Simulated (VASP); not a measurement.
Calculation: LDA (Ceperley-Alder, Perdew-Zunger), VASP's LDA PAW potentials (set 64) (plane waves; VASP 6.6.1).

VASP input:

File KPOINTS:
```
k-points along high-symmetry lines
10
Line-mode
Reciprocal
  0.000000   0.000000   0.000000 ! GAMMA
  0.500000   0.000000   0.000000 ! M

  0.500000   0.000000   0.000000 ! M
  0.333333   0.333333   0.000000 ! K

  0.333333   0.333333   0.000000 ! K
  0.000000   0.000000   0.000000 ! GAMMA

  0.000000   0.000000   0.000000 ! GAMMA
  0.000000   0.000000   0.500000 ! A

  0.000000   0.000000   0.500000 ! A
  0.500000   0.000000   0.500000 ! L

  0.500000   0.000000   0.500000 ! L
  0.333333   0.333333   0.500000 ! H

  0.333333   0.333333   0.500000 ! H
  0.000000   0.000000   0.500000 ! A

  0.500000   0.000000   0.500000 ! L
  0.500000   0.000000   0.000000 ! M

  0.333333   0.333333   0.500000 ! H
  0.333333   0.333333   0.000000 ! K
```

### POSCAR
```
MoN
2.917820
  0.9999999833   0.0000000000   0.0000000000
 -0.4999999916   0.8660254151   0.0000000000
  0.0000000000   0.0000000000   2.1154496451
Mo N
2 2
direct
  0.3333330000   0.6666670000   0.0286856907
  0.6666670000   0.3333330000   0.5286856907
  0.3333330000   0.6666670000   0.3463143093
  0.6666670000   0.3333330000   0.8463143093
```

**INCAR**
```
! general
SYSTEM  = MoN
PREC    = Accurate
ENCUT   = 520
LREAL   = .FALSE.
LASPH   = .TRUE.
ICHARG  = 11

! electronic loop
EDIFF   = 1E-7
NELM    = 100
ALGO    = Normal
LMAXMIX = 4

! smearing
ISMEAR  = 0
SIGMA   = 0.05

! output
LWAVE   = .FALSE.
LCHARG  = .FALSE.
LORBIT  = 11
```

POTCAR, in this order: Mo_sv N (LDA.64 set). Program: vasp_std. Read from the step before: CHGCAR.

The resulting files:

OSZICAR:
```
       N       E                     dE             d eps       ncg     rms          rms(c)
DAV:   1     0.414087511758E+03    0.41409E+03   -0.24176E+04  4140   0.173E+03
DAV:   2    -0.239269508366E+02   -0.43801E+03   -0.43266E+03  4639   0.515E+02
DAV:   3    -0.426813290460E+02   -0.18754E+02   -0.18432E+02  5801   0.997E+01
DAV:   4    -0.429005022475E+02   -0.21917E+00   -0.21885E+00  4245   0.981E+00
DAV:   5    -0.429058818595E+02   -0.53796E-02   -0.53774E-02  5363   0.122E+00
DAV:   6    -0.429059918457E+02   -0.10999E-03   -0.10999E-03  4332   0.159E-01
DAV:   7    -0.429059960643E+02   -0.42186E-05   -0.42176E-05  5403   0.282E-02
DAV:   8    -0.429059962349E+02   -0.17057E-06   -0.17143E-06  3700   0.460E-03
DAV:   9    -0.429059962400E+02   -0.50841E-08   -0.59671E-08  3711   0.104E-03
   1 F= -.42905996E+02 E0= -.42902577E+02  d E =-.683879E-02
```

**OUTCAR**
```
 val. band max:       10.6890381838   @ k =   0.4444   0.1111   0.0000

 cond. band min:      10.7013985671   @ k =   0.2778   0.0000   0.0000



 k-point     1 :       0.0000    0.0000    0.0000
  band No.  band energies     occupation
      1     -50.4754      2.00000
      2     -50.4561      2.00000
      3     -25.1806      2.00000
      4     -24.8547      2.00000
      5     -24.3347      2.00000
      6     -24.3347      2.00000
      7     -24.3133      2.00000
      8     -24.3133      2.00000
      9      -5.7296      2.00000
     10      -4.2283      2.00000
     11       3.4193      2.00000
     12       3.7179      2.00000
     13       5.6055      2.00000
     14       5.6056      2.00000
     15       6.3894      2.00000
     16       6.3894      2.00000
     17       9.0773      2.00000
     18      10.0694      2.00000
     19      10.0694      2.00000
     20      10.8099      0.00064
     21      11.5648      0.00000
     22      11.5649      0.00000
     23      12.8406      0.00000

 k-point     2 :       0.0556    0.0000    0.0000
  band No.  band energies     occupation
      1     -50.4719      2.00000
      2     -50.4528      2.00000
      3     -25.1740      2.00000
      4     -24.8524      2.00000
      5     -24.3618      2.00000
      6     -24.3410      2.00000
      7     -24.3410      2.00000
      8     -24.3190      2.00000
      9      -5.6887      2.00000
     10      -4.2157      2.00000
     11       3.4615      2.00000
     12       3.7872      2.00000
     13       5.4812      2.00000
     14       5.6142      2.00000
     15       6.3221      2.00000
     16       6.4278      2.00000
     17       8.9989      2.00000
     18       9.9302      2.00000
     19      10.0778      2.00000
     20      10.9940      0.00000
     21      11.5255      0.00000
     22      11.5504      0.00000
     23      12.8623      0.00000

 k-point     3 :       0.1111    0.0000    0.0000
  band No.  band energies     occupation
...
```

The density is held fixed in this step, so its total energy and stress have no physical meaning.

The structure was generated: MoN was put into the wurtzite type (P6_3mc), which need not be its known phase. It was relaxed first, which changed the volume by -35 %.
